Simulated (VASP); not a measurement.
Input:

```xyz
3
Lattice="1.7829 -3.0881 0.0000 1.7829 3.0881 0.0000 0.0000 0.0000 4.8233" Properties=species:S:1:pos:R:3 pbc="T T T"
Pt     3.5658     0.0000     4.8233
S      1.7829     1.0294     1.1980
S      1.7829    -1.0294     3.6253
```

These are PBEsol GGA, VASP's PBE PAW potentials (set 64) (plane waves; VASP) values and carry that method's errors. Settings: 480 eV cut-off, 10×10×6 Γ-centred mesh, Gaussian smearing of 0.050 eV, potentials Pt S.

Without a dispersion term in the relaxation, distances and binding between the weakly bound layers, chains or molecules are unreliable, and so is what depends on them.

Each row applies one change to this cell, which was relaxed at other settings and keeps the small stress of the first row; at a fixed cut-off the stress holds a Pulay part, so it need not integrate to ΔE exactly. Stress is in GPa, positive when the cell is compressed.

```tsv
change	ΔE (meV/atom)	σxx	σyy	σzz	largest shear component, with its sign (GPa)	largest force (eV/Å)
none	0.0	0.01	0.01	-0.07	0.00	0.004
isotropic strain of +0.5 % with the ions relaxed	0.9	-1.51	-1.51	-0.41	0.00	0.003
isotropic strain of -0.5 % with the ions relaxed	1.0	1.56	1.56	0.23	0.00	0.002
isotropic strain of +1.0 % with the ions relaxed	3.5	-2.90	-2.90	-0.64	0.00	0.002
isotropic strain of -1.0 % with the ions relaxed	4.0	3.24	3.24	0.62	0.00	0.003
isotropic strain of +1.5 % with the ions relaxed	(withheld)	(withheld)	(withheld)	(withheld)	(withheld)	(withheld)
isotropic strain of -1.5 % with the ions relaxed	9.1	5.03	5.03	1.09	0.00	0.002
isotropic strain of +2.0 % with the ions relaxed	13.7	-5.44	-5.44	-1.01	0.00	0.003
isotropic strain of -2.0 % with the ions relaxed	16.3	6.93	6.93	1.63	0.00	0.001
isotropic strain of +2.5 % with the ions relaxed	(withheld)	(withheld)	(withheld)	(withheld)	(withheld)	(withheld)
isotropic strain of -2.5 % with the ions relaxed	25.8	8.95	8.95	2.26	0.00	0.001
isotropic strain of +3.0 % with the ions relaxed	29.9	-7.62	-7.62	-1.20	0.00	0.005
isotropic strain of -3.0 % with the ions relaxed	37.8	11.10	11.10	2.97	0.00	0.003
```

**Question.** Fill in the missing entries.

**Answer.** 
- isotropic strain of +2.5 % with the ions relaxed, ΔE (meV/atom): 21.1
- isotropic strain of +2.5 % with the ions relaxed, σxx: -6.59
- isotropic strain of +2.5 % with the ions relaxed, σyy: -6.59
- isotropic strain of +2.5 % with the ions relaxed, σzz: -1.15
- isotropic strain of +2.5 % with the ions relaxed, largest shear component, with its sign (GPa): 0.00
- isotropic strain of +2.5 % with the ions relaxed, largest force (eV/Å): 0.005
- isotropic strain of +1.5 % with the ions relaxed, ΔE (meV/atom): 7.8
- isotropic strain of +1.5 % with the ions relaxed, σxx: -4.22
- isotropic strain of +1.5 % with the ions relaxed, σyy: -4.22
- isotropic strain of +1.5 % with the ions relaxed, σzz: -0.86
- isotropic strain of +1.5 % with the ions relaxed, largest shear component, with its sign (GPa): 0.00
- isotropic strain of +1.5 % with the ions relaxed, largest force (eV/Å): 0.004

Failed runs are left out, and for metals the shear rows, which the mesh's noise covers.

The compound is PtS2 in the 1T layered structure.
